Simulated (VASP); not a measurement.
Method: PBE GGA with D3 dispersion (Becke-Johnson damping), VASP's PBE PAW potentials (set 64) (plane waves; VASP 6.6.1).

Input for VASP

### INCAR
```
SYSTEM  =  ZrSe2 monolayer
PREC  =  Normal; ENCUT  =  400; LREAL  =  .FALSE.
LASPH  =  .TRUE.
EDIFF  =  1E-6; NELM  =  100; NELMIN  =  4
ALGO  =  Normal; LMAXMIX  =  4
ISMEAR  =  0; SIGMA  =  0.05
GGA  =  PE; IVDW  =  12
LWAVE  =  .FALSE.; LCHARG  =  .FALSE.; LORBIT  =  11
LVHAR  =  .TRUE.
```

KPOINTS:
```
Automatic mesh
0
Gamma
12 12 1
0 0 0
```

**POSCAR**
```
ZrSe2 monolayer
1
    3.7554109407    -0.0000000000    -0.0000000000
   -1.8777054704     3.2522815343     0.0000000000
   -0.0000000000    -0.0000000000    18.6610477860
Se Zr
2 1
Direct
  0.6666670000   0.3333330000   0.4146322707
  0.3333330000   0.6666670000   0.5853677293
  0.0000000000   0.0000000000   0.5000000000
```

POTCAR, in this order: Se Zr_sv (PBE.64 set). Program: vasp_std. Read from the step before: WAVECAR.

**Question.** What will the output report for the number of irreducible k-points (NKPTS), largest plane-wave count, number of space-group operations, FFT grid (NGX, NGY, NGZ)?

**Answer.** 
- number of irreducible k-points (NKPTS): 19
- largest plane-wave count: 4176
- number of space-group operations: 12
- FFT grid (NGX, NGY, NGZ): 18 × 18 × 96

The cell is a sheet with vacuum, built from ZrSe2 (1T layered).
